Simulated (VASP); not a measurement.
CsNbCl2:

```xyz
4
Lattice="3.3738 0.0000 0.0000 0.0000 3.3738 0.0000 0.0000 0.0000 8.2391" Properties=species:S:1:pos:R:3 pbc="T T T"
Cs    1.6869    1.6869    4.1196
Nb    1.6869    1.6869    0.0000
Cl    0.0000    0.0000    6.7634
Cl    0.0000    0.0000    1.4757
```

The cell was built by a generator and needn't be a form met in nature.

The cell isn't the ideal one: species swapped into the Er2GaCu type (P4/mmm, No. 123).

| Quantity | Value |
| --- | --- |
| Program | VASP 6.6.1 |
| Task | relaxation of cell and atoms |
| Functional | PBE |
| Potentials or basis | VASP PAW PBE potentials, release 64 (Cs_sv, Nb_sv, Cl) |
| Cutoff | 600 eV |
| k mesh | 6 × 6 × 2 |
| Occupations | gaussian, width 0.1 eV |
| Spin | no spin polarisation |

At the start: pressure -0.0 GPa; volume 23.45 Å³/atom.

How do energy, volume and symmetry change on relaxing?

Over 8 steps the energy falls by 4.4 meV/atom and the volume is 23.65 Å³/atom (+0.9 %); space group P4/mmm (No. 123, to 0.05 Å).

Step by step:
| step | energy change (eV) | largest force (eV/Å) | pressure (GPa) | volume (Å³) |
| --- | --- | --- | --- | --- |
| 1 | 0.0000 | 0.0139 | 0.00 | 93.78 |
| 2 | -0.0095 | 0.0943 | -0.06 | 93.77 |
| 3 | -0.0124 | 0.1421 | -0.04 | 93.75 |
| 4 | -0.0127 | 0.1625 | -0.03 | 93.74 |
| 5 | -0.0153 | 0.1049 | 0.11 | 93.68 |
| 6 | -0.0168 | 0.0236 | 0.30 | 93.59 |
| 7 | -0.0169 | 0.0052 | 0.34 | 93.57 |
| 8 | -0.0177 | 0.0057 | -0.12 | 94.60 |

Final structure:
```
CELL_PARAMETERS angstrom
3.33684 0.00000 0.00000
0.00000 3.33684 0.00000
0.00000 0.00000 8.49596
ATOMIC_POSITIONS crystal
Cs 0.50000 0.50000 0.50000
Nb 0.50000 0.50000 0.00000
Cl 0.00000 0.00000 0.82497
Cl 0.00000 0.00000 0.17503
```

Caveat: the k mesh is coarse (spacing up to 0.38 Å⁻¹), so the values aren't converged.

The PBE cell relaxation behind this (4 atoms in its input) took 7.7 min of wall time on one MPI rank of AMD EPYC 9R45 (Zen 5). Launch command: `mpirun -np 1 vasp_std > vasp.out`. The host was shared with other jobs.
